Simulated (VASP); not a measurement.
OSZICAR of a VASP run on Hf$_{3}$N$_{4}$ (space group I-43d):

**OSZICAR**
```
       N       E                     dE             d eps       ncg     rms          rms(c)
DAV:   1     0.412438362500E+03    0.41244E+03   -0.38677E+04  3120   0.104E+03
DAV:   2    -0.145111259423E+03   -0.55755E+03   -0.54025E+03  3976   0.318E+02
DAV:   3    -0.171252583048E+03   -0.26141E+02   -0.25996E+02  3728   0.633E+01
DAV:   4    -0.171604128867E+03   -0.35155E+00   -0.35069E+00  3688   0.797E+00
DAV:   5    -0.171611491907E+03   -0.73630E-02   -0.73561E-02  3696   0.909E-01    0.134E+02
DAV:   6    -0.149033078241E+03    0.22578E+02   -0.12852E+02  3312   0.346E+01    0.109E+02
DAV:   7    -0.148553670083E+03    0.47941E+00   -0.84431E+00  3624   0.119E+01    0.556E+01
DAV:   8    -0.148455709104E+03    0.97961E-01   -0.51695E-01  3692   0.316E+00    0.937E+00
DAV:   9    -0.148426767525E+03    0.28942E-01   -0.14361E-01  3704   0.148E+00    0.520E+00
DAV:  10    -0.148424408333E+03    0.23592E-02   -0.18590E-02  3488   0.561E-01    0.796E-01
DAV:  11    -0.148424295806E+03    0.11253E-03   -0.15299E-03  3656   0.157E-01    0.401E-02
DAV:  12    -0.148424288916E+03    0.68903E-05   -0.30623E-05  2188   0.255E-02
   1 F= -.14842429E+03 E0= -.14842429E+03  d E =-.237339E-09
```

Task: Which electronic solver shows in the log?

Result: It is blocked Davidson (ALGO = Normal, or the opening steps of other solvers). The INCAR had ALGO = Normal.

Task: Can the final energy be trusted as converged?

Result: Only as far as the electronic loop goes: it finished and met its threshold. The 280 eV cutoff is low for nitrogen's potential (the base run has 400 eV), so the total energy is not converged with the basis. The run had EDIFF = 1E-04, NELM = 100 (PBE GGA, plane waves, VASP's PBE PAW potentials (set 64)).

The structure comes from a computed database's Hf3N4 entry. The cell was not relaxed at this level. The run is one of a series of settings (EDIFF = 1E-04, ENCUT = 280, ISMEAR = 0, SIGMA = 0.136, KPOINTS 8×8×8 Γ-centred mesh shifted by (0.5, 0.5, 0.5) against the base run), some of them coarse on purpose.
